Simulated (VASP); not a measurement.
## TaAlO3: band structure with PBE

The system is TaAlO3.

```xyz
10
Lattice="2.4400 1.4087 5.0076 -2.4400 1.4087 5.0076 0.0000 -2.8174 5.0076" Properties=species:S:1:pos:R:3 pbc="T T T"
Ta    0.0000    0.0000    9.8735
Ta    0.0000    0.0000    5.1494
Al    0.0000    0.0000   12.7152
Al    0.0000    0.0000    2.3076
O     1.7396    0.0576    8.6079
O    -0.9197    1.4777    8.6079
O    -0.8199   -1.5353    8.6079
O    -1.7396   -0.0576    6.4149
O     0.9197   -1.4777    6.4149
O     0.8199    1.5353    6.4149
```

The cell was built by a generator and needn't be a form met in nature.

```json
{
 "Program": "VASP 6.6.1",
 "Task": "band structure",
 "Functional": "PBE",
 "Potentials or basis": "VASP PAW PBE potentials, release 64 (Ta_pv, Al, O)",
 "Cutoff": "520 eV",
 "k mesh": "6 × 6 × 6",
 "Occupations": "gaussian, width 0.1 eV",
 "Spin": "spin-orbit coupling, no magnetisation",
 "Further INCAR settings": "ALGO = Fast; EDIFF = 1e-06"
}
```

| Quantity | Value |
| --- | --- |
| Pressure | 0.3 GPa |
| Largest force | 0.020 eV/Å |
| Valence electrons inside the program's atomic spheres | Ta 8.86; Al 0.70; O 5.11 |

Forces in eV/Å, atoms in the order of the input:
```
Ta   0.000  0.000 -0.019
Ta   0.000  0.000  0.019
Al   0.000  0.000 -0.001
Al   0.000  0.000  0.001
O    0.011 -0.006 -0.016
O    0.000  0.012 -0.016
O   -0.010 -0.006 -0.016
O   -0.011  0.006  0.016
O    0.000 -0.012  0.016
O    0.010  0.006  0.016
```

Stress tensor (GPa, compression positive):
```
0.33 0.00 0.00
0.00 0.33 0.00
0.00 0.00 0.17
```

Run time: 13 min on 8 MPI ranks on Intel(R) Xeon(R) Platinum 8488C (Sapphire Rapids), with other jobs on the host, peak memory 1.1 GiB a rank.
